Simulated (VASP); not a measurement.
Level of theory: PBEsol GGA, VASP's PBE PAW potentials (set 64) (plane waves; VASP).

A VASP calculation is set up with these files.

### KPOINTS
```
Automatic mesh
0
Gamma
13 13 13
0 0 0
```

INCAR:
```
! general
SYSTEM  = CoSi2
PREC    = Normal
ENCUT   = 400   ! plane-wave cut-off (eV)
LREAL   = .FALSE.   ! projection in real space or not
LASPH   = .TRUE.

! electronic loop
EDIFF   = 1E-5
NELM    = 100
NELMIN  = 4
ALGO    = Fast   ! Davidson, then RMM-DIIS
LMAXMIX = 4   ! l cut-off of mixed one-centre charges

! smearing
ISMEAR  = 1
SIGMA   = 0.1

! functional
GGA     = PS   ! PBEsol

! ions
IBRION  = 2
NSW     = 20   ! most ionic steps
ISIF    = 2   ! forces and stress, cell fixed
EDIFFG  = -0.03   ! ionic stop

! output
LWAVE   = .FALSE.
LCHARG  = .FALSE.
```

File POSCAR:
```
CoSi2
1
    0.0000000000     2.6565789312     2.6565789312
    2.6565789312     0.0000000000     2.6565789312
    2.6565789312     2.6565789312     0.0000000000
Co Si
1 2
Direct
  0.0000000000   0.0000000000   0.0000000000
  0.2500000000   0.2500000000   0.2500000000
  0.7500000000   0.7500000000   0.7500000000
```

POTCAR, in this order: Co Si (PBE.64 set). Program: vasp_std.

What VASP printed:

File OSZICAR:
```
       N       E                     dE             d eps       ncg     rms          rms(c)
DAV:   1     0.588778876850E+02    0.58878E+02   -0.59019E+03  2056   0.109E+03
DAV:   2    -0.188073938665E+02   -0.77685E+02   -0.72300E+02  2032   0.234E+02
DAV:   3    -0.225315479461E+02   -0.37242E+01   -0.36042E+01  2656   0.586E+01
DAV:   4    -0.226103013598E+02   -0.78753E-01   -0.78639E-01  2396   0.842E+00
DAV:   5    -0.226126349265E+02   -0.23336E-02   -0.23331E-02  2700   0.147E+00    0.155E+01
RMM:   6    -0.258476309350E+02   -0.32350E+01   -0.39101E+01  2029   0.925E+01    0.181E+01
RMM:   7    -0.210255350276E+02    0.48221E+01   -0.13298E+01  2016   0.581E+01    0.337E+00
RMM:   8    -0.210005296925E+02    0.25005E-01   -0.30188E-01  2016   0.463E+00    0.160E+00
RMM:   9    -0.209779721261E+02    0.22558E-01   -0.10564E-01  2018   0.392E+00    0.387E-01
RMM:  10    -0.209795817821E+02   -0.16097E-02   -0.18298E-02  2172   0.116E+00    0.328E-01
RMM:  11    -0.209801486552E+02   -0.56687E-03   -0.51759E-03  2043   0.891E-01    0.204E-01
RMM:  12    -0.209797672917E+02    0.38136E-03   -0.29781E-03  2034   0.753E-01    0.108E-01
RMM:  13    -0.209797893377E+02   -0.22046E-04   -0.10014E-03  2465   0.308E-01    0.805E-02
RMM:  14    -0.209798000321E+02   -0.10694E-04   -0.12011E-04  1849   0.782E-02    0.865E-02
RMM:  15    -0.209797904354E+02    0.95967E-05   -0.26961E-05  1404   0.584E-02
   1 F= -.20979790E+02 E0= -.20979784E+02  d E =-.209798E+02
```

OUTCAR:
```
------------------------ aborting loop because EDIFF is reached ----------------------------------------
  FORCE on cell =-STRESS in cart. coord.  units (eV):
  Direction    XX          YY          ZZ          XY          YZ          ZX
  --------------------------------------------------------------------------------------
  Total       -0.3908542     -0.3908542     -0.3908542     -0.0000000      0.0000000     -0.0000000
  in kB      -16.7004123    -16.7004123    -16.7004123     -0.0000000      0.0000000     -0.0000000
  external PRESSURE =     -16.7004123 kB  Pullay stress =       0.0000000 kB
  volume of cell :       37.50
      direct lattice vectors                 reciprocal lattice vectors
     0.000000000  2.656578931  2.656578931    -0.188211987  0.188211987  0.188211987
     2.656578931  0.000000000  2.656578931     0.188211987 -0.188211987  0.188211987
     2.656578931  2.656578931  0.000000000     0.188211987  0.188211987 -0.188211987
 POSITION                                       TOTAL-FORCE (eV/Angst)
 -----------------------------------------------------------------------------------
      0.00000      0.00000      0.00000        -0.000000     -0.000000     -0.000000
      1.32829      1.32829      1.32829         0.000000      0.000000      0.000000
      3.98487      3.98487      3.98487        -0.000000     -0.000000     -0.000000
 -----------------------------------------------------------------------------------
    total drift:                                0.000000      0.000000     -0.000000
  FREE ENERGIE OF THE ION-ELECTRON SYSTEM (eV)
  ---------------------------------------------------
  free  energy   TOTEN  =       -20.9797904354 eV

  energy  without entropy=      -20.9797712438  energy(sigma->0) =      -20.97978404

 reached required accuracy - stopping structural energy minimisation
```
(Selected blocks of OUTCAR.)

The compound is CoSi2 in the fluorite structure. The cell was held fixed and isn't at its equilibrium volume at this level: the negative pressure means that it would shrink if it were free to. The run is not spin-polarised, so no magnetic state was tried. The electron count is odd and the run is not spin-polarised, which forces a metal.
